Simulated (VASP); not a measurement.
VASP runs on Cl (atoms displaced from the space group 64 structure) share one base input (PBE GGA, plane waves, VASP's PBE PAW potentials (set 64)) and change the settings named in each case.

**KPOINTS**
```
Automatic
0
gamma
6 6 3
0 0 0
```

POSCAR:
```
Cl
1
    2.2400000000    -3.1200000000     0.0000000000
    2.2400000000     3.1200000000     0.0000000000
    0.0000000000     0.0000000000     8.2600000000
Cl
4
Direct
  0.8960970000   0.8909010000   0.8984540000
  0.6170860000   0.6075930000   0.3953400000
  0.3687330000   0.3739790000   0.6088420000
  0.1180830000   0.1275270000   0.0973640000
```

### INCAR
```
SYSTEM = Cl
PREC = Accurate
ENCUT = 300
EDIFF = 1E-6
NELM = 100
ALGO = Normal
LREAL = .FALSE.
LASPH = .TRUE.
ISMEAR = 0
SIGMA = 0.02
GGA = PE
LWAVE = .FALSE.
LCHARG = .FALSE.
ISIF = 2
```

POTCAR, in this order: Cl (PBE.64 set). Program: vasp_std.

```csv
change,E(σ→0) (eV/atom),pressure (GPa),largest force (eV/Å)
base run,-1.8085,0.63,1.379
"KPOINTS 6×6×3 Γ-centred mesh shifted by (0.5, 0.5, 0.5)",-1.8084,0.62,1.380
ISYM = 0,-1.8085,0.63,1.379
KPOINTS 4×4×2 Γ-centred mesh,-1.8086,0.63,1.379
IVDW = 12,-1.9604,[?],[?]
NBANDS = 78,-1.8085,0.63,1.379
EDIFF = 1E-01,-1.8085,[?],[?]
```

Task: What belongs in the gaps?

Result: 
- IVDW = 12, pressure (GPa): -0.41
- IVDW = 12, largest force (eV/Å): 1.391
- EDIFF = 1E-01, pressure (GPa): 0.58
- EDIFF = 1E-01, largest force (eV/Å): 1.147

Energies of different potentials or functionals have different zeros.  At 300 eV the pressure can carry a Pulay error.

Left out are runs that ran out of time, are held back, or changed the cell or the kind of run, fixed moments of cells without a moment, rows past the twelfth, gaps on odd meshes, pressures of charged cells and columns that move by less than the noise.

The structure is a typed Cl crystal. The cell was not relaxed at this level, its atoms were moved at random.
